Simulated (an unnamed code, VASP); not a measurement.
# Cross-check of C (amorphous carbon at 2.00 g/cm^3) between VASP and the unnamed code, part 2 of 2

One calculation is typed for both programs; each brings its own data sets. How far apart do they land? Of the first pair: The cell is taken from a series of runs on this material, whose earlier steps may have relaxed, scaled, displaced or heated it; both programs get it as it stands.

VASP 6.6.1 and the unnamed code.

So far. Step 2 (VASP: single point, PBE, pair 1): The run ends at a pressure of -10.54 GPa, with forces up to 4.9 eV/Å.

### Step 6. VASP: single point, PBE, pair 2

Level of this step: PBE; plane waves and PAW (C) (VASP).

The same cell, functional, mesh and smearing now go to VASP, with its own data sets.

Contents of INCAR:

```
SYSTEM = C
PREC = Accurate
ENCUT = 600
EDIFF = 1E-06
NELM = 120
ISMEAR = -1
SIGMA = 0.025
LREAL = Auto
ALGO = Normal
GGA = PE
NBANDS = 264
LORBIT = 11
LWAVE = .FALSE.
LCHARG = .FALSE.
ISIF = 2
LASPH = .TRUE.
GGA_COMPAT = .FALSE.
EFERMI = MIDGAP
NCORE = 2
```

Contents of POSCAR:

```
C
1.0
    9.8525000000      0.0000000000      0.0000000000
    0.0000000000      9.8525000000      0.0000000000
    0.0000000000      0.0000000000      9.8525000000
C
96
Direct
    0.7119700000      0.2936000000      0.8343300000
    0.3398700000      0.0062200000      0.6589000000
    0.3243100000      0.8309100000      0.8940700000
    0.5158400000      0.5801900000      0.4072100000
    0.1934600000      0.1839100000      0.2768600000
    0.1601100000      0.4292500000      0.3189000000
    0.9420700000      0.8550100000      0.8386200000
    0.7430600000      0.6707900000      0.4848000000
    0.0498500000      0.6292000000      0.4570000000
    0.9404400000      0.1295400000      0.2538100000
    0.9939600000      0.9055200000      0.4824800000
    0.7747300000      0.6774300000      0.9633300000
    0.0913200000      0.1360300000      0.9227400000
    0.7868300000      0.5196000000      0.7234900000
    0.3580400000      0.8735300000      0.2377000000
    0.0730500000      0.7880000000      0.8408400000
    0.6191900000      0.3637200000      0.0674600000
    0.0147300000      0.4585900000      0.0032900000
    0.3431000000      0.4826100000      0.6794400000
    0.7641000000      0.2503000000      0.5121400000
    0.1721500000      0.8145400000      0.3606900000
    0.0911000000      0.2041400000      0.0399800000
    0.9823700000      0.5577900000      0.9004900000
    0.9279400000      0.4159700000      0.3980900000
    0.6459800000      0.9207900000      0.0805800000
    0.2745900000      0.9294000000      0.3584600000
    0.3239300000      0.7003100000      0.9551800000
    0.4696100000      0.9863300000      0.7612700000
    0.4944100000      0.4282600000      0.3950700000
    0.7250700000      0.3919500000      0.7172900000
[... 60 atom lines left out ...]
    0.4065900000      0.3508700000      0.2859100000
    0.3429300000      0.9115000000      0.5184900000
    0.7139400000      0.0328900000      0.6381700000
    0.3283600000      0.7363000000      0.2020400000
    0.6912100000      0.6343400000      0.0811700000
    0.4238500000      0.6493500000      0.4908900000
```

Contents of KPOINTS:

```
Automatic mesh
0
Gamma
1 1 1
0 0 0
```

PAW data sets: C (PBE family, release 64).

Started as:

```bash
mpirun -np 8 vasp_gam
```

Numbers of over 12 decimals in the logs are rounded to 6 here.

Log:

```text
[... set-up lines as in an earlier step ...]
 entering main loop
       N       E                     dE             d eps       ncg     rms          rms(c)
DAV:   1     0.290019678709E+04    0.29002E+04   -0.23730E+05   528   0.160E+03
DAV:   2    -0.551749802224E+03   -0.34519E+04   -0.32417E+04   672   0.342E+02
DAV:   3    -0.833967014839E+03   -0.28222E+03   -0.27322E+03   640   0.967E+01
DAV:   4    -0.842815307458E+03   -0.88483E+01   -0.87684E+01   640   0.180E+01
[...]
DAV:  19    -0.799127700855E+03   -0.10608E-04   -0.23667E-05   568   0.116E-02    0.212E-02
DAV:  20    -0.799127699836E+03    0.10188E-05   -0.80038E-06   552   0.678E-03    0.571E-03
DAV:  21    -0.799127699895E+03   -0.58782E-07   -0.13636E-06   400   0.294E-03
   1 F= -.79912770E+03 E0= -.79911193E+03  d E =-.315381E-01
```

From OUTCAR (step 6):

```text
  FREE ENERGIE OF THE ION-ELECTRON SYSTEM (eV)
  ---------------------------------------------------
  free  energy   TOTEN  =      -799.1276998949 eV

  energy  without entropy=     -799.0961618175  energy(sigma->0) =     -799.11193086
```

The run ends at a pressure of -9.71 GPa, with forces up to 0.082 eV/Å.

### Step 7. Side by side

What differs besides the data sets and the points named for the pairs above, as far as they apply: the cutoff is 420 eV in the unnamed code and 600 eV in VASP (PREC = Accurate, projectors in real space). Total energies have different zeros and are not compared.

Compared:

```
              quantity  unnamed  VASP  difference
        pressure (GPa)   -9.67  -9.71       +0.04
gap on the k mesh (eV)   0.114  0.114       0.000
```

The largest component of a force difference here is 42 meV/Å. A gap on the mesh is an upper bound, since the band edges may lie between its points.

### Step 8. The unnamed code: relaxation, PBE

The two programs are compared at the cell with which this relaxation starts, whose forces are those of its first step.

The structure compared here is the start of the unnamed-code relaxation; VASP solves that cell, so the two are compared at the walk's first step.

Contents of input.yaml:

```yaml
crystal:
  lattice:
    - [9.8525, 0.0, 0.0]
    - [0.0, 9.8525, 0.0]
    - [0.0, 0.0, 9.8525]
  atoms:
    - { symbol: C, position: [0.69907, 0.2868, 0.82381] }
    - { symbol: C, position: [0.29557, 0.00943, 0.64063] }
    - { symbol: C, position: [0.32964, 0.83268, 0.88714] }
    - { symbol: C, position: [0.51066, 0.57593, 0.40241] }
    - { symbol: C, position: [0.19966, 0.18811, 0.28111] }
    - { symbol: C, position: [0.15969, 0.43709, 0.3145] }
    - { symbol: C, position: [0.94144, 0.8563, 0.85478] }
    - { symbol: C, position: [0.72424, 0.67283, 0.4796] }
    - { symbol: C, position: [0.05292, 0.647, 0.51295] }
    - { symbol: C, position: [0.95097, 0.14943, 0.26653] }
    - { symbol: C, position: [0.01172, 0.9118, 0.49182] }
    - { symbol: C, position: [0.77874, 0.67275, 0.96202] }
    - { symbol: C, position: [0.08989, 0.13482, 0.92717] }
    - { symbol: C, position: [0.78839, 0.52361, 0.72115] }
    - { symbol: C, position: [0.35937, 0.87168, 0.24532] }
    - { symbol: C, position: [0.07358, 0.78454, 0.84936] }
    - { symbol: C, position: [0.60822, 0.36629, 0.03992] }
    - { symbol: C, position: [0.02661, 0.45537, 0.03163] }
    - { symbol: C, position: [0.34136, 0.47451, 0.66407] }
    - { symbol: C, position: [0.7597, 0.25146, 0.50777] }
    - { symbol: C, position: [0.09382, 0.77115, 0.308] }
    - { symbol: C, position: [0.09563, 0.21287, 0.04964] }
    - { symbol: C, position: [0.9914, 0.54504, 0.91523] }
    - { symbol: C, position: [0.94095, 0.42538, 0.42721] }
    - { symbol: C, position: [0.64222, 0.89223, 0.08969] }
    - { symbol: C, position: [0.3129, 0.95244, 0.36964] }
    - { symbol: C, position: [0.32687, 0.6994, 0.9465] }
    - { symbol: C, position: [0.50197, 0.99164, 0.77172] }
    - { symbol: C, position: [0.48406, 0.42869, 0.39561] }
    - { symbol: C, position: [0.71944, 0.38502, 0.7112] }
[... 60 atom lines left out ...]
    - { symbol: C, position: [0.40048, 0.35534, 0.2694] }
    - { symbol: C, position: [0.33801, 0.92009, 0.51495] }
    - { symbol: C, position: [0.72424, 0.03876, 0.64076] }
    - { symbol: C, position: [0.31707, 0.74088, 0.19844] }
    - { symbol: C, position: [0.69223, 0.6185, 0.08426] }
    - { symbol: C, position: [0.42667, 0.65944, 0.50228] }
kpoints:
  mp_grid: { grid: [1, 1, 1] }
hamiltonian:
  xc: pbe
scf:
  occupations: { method: fermi_dirac, width: 0.025 }
output:
  forces: true
relax:
  f_tol: 0.04
  max_steps: 250
```

Started as:

```bash
dft run input.yaml --threads 4 --pin off --max-ram 8192MiB --backend cpu --events-out ev --progress --plain --runs-dir out
```

Log:

```text
[...]
Crystal: 96 atoms, lattice volume = 956.399 Å³
Basis set: ecut = 420 eV, 18805 PW (Γ), exchange–correlation on 144×144×144 points (8 copies of the dense FFT grid, shifted against one another)
Bands: 288, of which v1, the nominal top of the filled ones, is band 192 counted from 1 (191 counted from 0)
Symmetry: 1 space group operations
[...]
k-points: 1
[...]
SCF iter   1: F=—  HF=-23991.872944 eV  |F-HF|=—  |Δ(HF+E_count)|=         —  Δρ=1.59e-2  dr2=4.57e0  ethr=1.77e-3  ⟨swp⟩=6.0  Hψ=1277  notcnv=0  defer=51
[...]
- { symbol: C, position: [0.339867, 0.00622318, 0.658899] }
    - { symbol: C, position: [0.324314, 0.830910, 0.894072] }
    - { symbol: C, position: [0.515841, 0.580192, 0.407206] }
    - { symbol: C, position: [0.193458, 0.183910, 0.276865] }
    - { symbol: C, position: [0.160107, 0.429254, 0.318901] }
    - { symbol: C, position: [0.942068, 0.855012, 0.838616] }
    - { symbol: C, position: [0.743062, 0.670788, 0.484799] }
[...]
- { symbol: C, position: [0.713937, 0.032890, 0.638174] }
    - { symbol: C, position: [0.328355, 0.736303, 0.202039] }
    - { symbol: C, position: [0.691208, 0.634339, 0.081168] }
    - { symbol: C, position: [0.423845, 0.649353, 0.490894] }
```

It took 2 min on 4 threads of Arm Neoverse V1, shared host; peak memory 1.1 GiB.

### Step 9. VASP: single point, PBE, start cell, pair 3

The same cell, functional, mesh and smearing now go to VASP, with its own data sets.

Changes to INCAR since step 6:

```diff
@@ -2,3 +2,3 @@
 PREC = Accurate
-ENCUT = 600
+ENCUT = 520
 EDIFF = 1E-06
```

Contents of POSCAR:

```
C
1.0
    9.8525000000      0.0000000000      0.0000000000
    0.0000000000      9.8525000000      0.0000000000
    0.0000000000      0.0000000000      9.8525000000
C
96
Direct
    0.6990713017      0.2868003045      0.8238112154
    0.2955696524      0.0094290789      0.6406292819
    0.3296422228      0.8326820604      0.8871352449
    0.5106622685      0.5759248922      0.4024054808
    0.1996650596      0.1881146917      0.2811063182
    0.1596853590      0.4370870337      0.3144988582
    0.9414361837      0.8563004314      0.8547779751
    0.7242425780      0.6728343060      0.4796041614
    0.0529205785      0.6470032987      0.5129459528
    0.9509667597      0.1494341538      0.2665313372
    0.0117229130      0.9117990358      0.4918244100
    0.7787363613      0.6727531083      0.9620197919
    0.0898858158      0.1348185740      0.9271656940
    0.7883887338      0.5236132961      0.7211469170
    0.3593707181      0.8716772393      0.2453184471
    0.0735752347      0.7845419944      0.8493580310
    0.6082212636      0.3662928191      0.0399188023
    0.0266125349      0.4553666582      0.0316264907
    0.3413549860      0.4745090079      0.6640751078
    0.7596955088      0.2514590206      0.5077696016
    0.0938239026      0.7711545293      0.3080030449
    0.0956305506      0.2128698300      0.0496422228
    0.9914031972      0.5450393301      0.9152296371
    0.9409489977      0.4253844202      0.4272113677
    0.6422227861      0.8922303984      0.0896929713
    0.3128952043      0.9524384674      0.3696422228
    0.3268713524      0.6993960924      0.9465008881
    0.5019741182      0.9916366404      0.7717229130
    0.4840598833      0.4286932251      0.3956051764
    0.7194417660      0.3850190307      0.7112002030
[... 60 atom lines left out ...]
    0.4004770363      0.3553412839      0.2694037046
    0.3380055823      0.9200913474      0.5149454453
    0.7242425780      0.0387617356      0.6407612281
    0.3170667343      0.7408779498      0.1984369449
    0.6922303984      0.6185029180      0.0842628774
    0.4266734331      0.6594366912      0.5022786095
```

KPOINTS is that of step 6.

Started as:

```bash
mpirun -np 8 vasp_gam
```

Log:

```text
[... set-up lines as in an earlier step ...]
 entering main loop
       N       E                     dE             d eps       ncg     rms          rms(c)
DAV:   1     0.264150822202E+04    0.26415E+04   -0.21831E+05   536   0.142E+03
DAV:   2    -0.571516615372E+03   -0.32130E+04   -0.30199E+04   688   0.324E+02
DAV:   3    -0.820371808822E+03   -0.24886E+03   -0.24109E+03   616   0.904E+01
DAV:   4    -0.827919991754E+03   -0.75482E+01   -0.74936E+01   648   0.166E+01
[...]
DAV:  20    -0.786788005893E+03   -0.10091E-04   -0.10959E-05   592   0.820E-03    0.770E-03
DAV:  21    -0.786788009350E+03   -0.34571E-05   -0.51106E-06   464   0.544E-03    0.343E-03
DAV:  22    -0.786788009974E+03   -0.62345E-06   -0.11942E-06   360   0.274E-03
   1 F= -.78678801E+03 E0= -.78673938E+03  d E =-.972507E-01
```

Parts of OUTCAR (step 9):

```text
  FREE ENERGIE OF THE ION-ELECTRON SYSTEM (eV)
  ---------------------------------------------------
  free  energy   TOTEN  =      -786.7880099737 eV

  energy  without entropy=     -786.6907592979  energy(sigma->0) =     -786.73938464
```

The run ends at a pressure of -10.54 GPa, with forces up to 4.9 eV/Å.

### Step 10. Differences

Forces on 10 of the 96 atoms, those with the largest forces and the largest differences (eV/Å; atoms numbered as in POSCAR):

```
atom         unnamed x, y, z            VASP x, y, z
 C20     3.251, 0.691, 0.001    3.248, 0.694, -0.001
 C21    1.284, -0.801, 0.678    1.266, -0.777, 0.659
 C22  -0.515, -3.003, -3.650  -0.523, -3.020, -3.645
 C29  -0.178, -0.299, -1.151  -0.187, -0.325, -1.173
 C30     1.850, 3.031, 0.616     1.858, 3.037, 0.629
 C44    3.275, -0.039, 0.674    3.285, -0.047, 0.681
 C65   3.381, -1.972, -0.797   3.404, -1.961, -0.799
 C71    1.193, -2.791, 1.572    1.206, -2.776, 1.589
 C72     1.252, 2.908, 3.713     1.264, 2.929, 3.701
 C83   1.569, -1.288, -0.391   1.573, -1.265, -0.419
```

The forces differ by 11 meV/Å r.m.s., which is 0.8 % of the r.m.s. force of 1.246 eV/Å (both taken over all components).

### Step 11. Results

```json
{"r.m.s. force difference (single point, PBE, pair 1)": "0.85 % of the r.m.s. force", "r.m.s. force difference (single point, PBE, pair 2)": "15 meV/Å", "r.m.s. force difference (single point, PBE, start cell, pair 3)": "0.85 % of the r.m.s. force"}
```

What this shows: The r.m.s. force difference is 15 meV/Å (single point, PBE, pair 2), beyond the 12 meV/Å picked in this series as the mark of a large difference. What causes the difference of the single point, PBE, pair 2 pair stays open here. 1 further pair of this series is not shown here. How closely two codes agree says nothing of how well the functional describes the real material.

[Lines on the potential files, build, host, timing and source positions are cut from VASP's logs without a mark.]

[Logs are printed without paths, hosts, clocks, repeated set-up lines and the standing remarks that a program may print on its own settings, such as how far it seeks lower states.]

[Hosts, paths, dates, database ids (printed as entryN), source tags and the programs' standing remarks are cut or masked in the printed files.]

[VASP runs that did not converge can be left out without a line of their own.]
